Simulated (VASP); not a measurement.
Calculation: PBE GGA, VASP's PBE PAW potentials (set 64) (plane waves; VASP).

VASP input:

**INCAR**
```
! general
SYSTEM  = ScAs
PREC    = Accurate
ENCUT   = 400
LREAL   = F   ! projection in real space or not
LASPH   = T   ! aspherical one-centre terms
NELECT  = 15.5

! electronic loop
EDIFF   = 1E-6   ! SCF stop (eV)
NELM    = 100   ! most electronic steps
ALGO    = Normal
LMAXMIX = 4   ! l cut-off of mixed one-centre charges

! smearing
ISMEAR  = 0
SIGMA   = 0.05   ! width (eV)

! functional
GGA     = PE

! ions
ISIF    = 2   ! forces and stress, cell fixed

! output
LWAVE   = F
LCHARG  = F
```

POSCAR:
```
ScAs
1.0
  0.0000000000   2.7411250000   2.7411250000
  2.7411250000   0.0000000000   2.7411250000
  2.7411250000   2.7411250000   0.0000000000
Sc As
1 1
Cart
  0.0000000000   0.0000000000   0.0000000000
  2.7411250000   2.7411250000   2.7411250000
```

KPOINTS:
```
kpoints
0
G
 10 10 10
0 0 0
```

POTCAR, in this order: Sc_sv As (PBE.64 set). Program: vasp_std.

Problem. What will the output report for the number of irreducible k-points (NKPTS), number of bands (NBANDS), largest plane-wave count, number of space-group operations, FFT grid (NGX, NGY, NGZ)?

Solution. 
```yaml
number of irreducible k-points (NKPTS): 47
number of bands (NBANDS): 12
largest_plane_wave_count: 763
number_of_space_group_operations: 48
FFT grid (NGX, NGY, NGZ): 28 × 28 × 28
```

The structure comes from a computed database's ScAs entry (Fm-3m); how it stands against other phases isn't given here. The cell was not relaxed at this level. The run is one of a series of settings (ISMEAR = 0, NELECT = 15.5, SIGMA = 0.05 against the base run), some of them coarse on purpose.
